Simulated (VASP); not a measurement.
Given:

```xyz
2
Lattice="0.0000 2.8287 2.8287 2.8287 0.0000 2.8287 2.8287 2.8287 0.0000" Properties=species:S:1:pos:R:3 pbc="T T T"
Zn     0.0000     0.0000     0.0000
Se     1.4144     1.4144     1.4144
```

Method: AM05 GGA, VASP's PBE PAW potentials (set 64) (plane waves; VASP). Run with 520 eV cut-off, 9×9×9 Γ-centred mesh, tetrahedra with Blöchl corrections, potentials Zn Se.

Task: Tabulate the total density of states (states/eV per cell) against energy (eV; zero at the valence-band maximum or, without a gap, the Fermi level).

Result: 
(E (eV), DOS (states/eV)): (-9.95, 0.00); (-9.35, 0.00); (-8.75, 0.00); (-8.15, 0.00); (-7.55, 0.00); (-6.95, 0.00); (-6.35, 11.3); (-5.63, 0.00); (-5.03, 0.40); (-4.43, 1.03); (-3.83, 0.45); (-3.23, 0.26); (-2.63, 1.29); (-2.03, 1.85); (-1.43, 1.83); (-0.83, 1.33); (-0.23, 0.34); (0.37, 0.00); (1.09, 0.00); (1.69, 0.01); (2.29, 0.04); (2.89, 0.33); (3.49, 1.10); (4.09, 1.97); (4.69, 0.66)
These are values at single energies, too far apart to resolve the narrow Zn 3d peak near -6.35 eV or to give electron counts by integration.
Within 2 eV below the valence-band maximum the largest weight inside VASP's projection spheres is Se p.

The compound is ZnSe in the zinc blende structure. It was relaxed first.
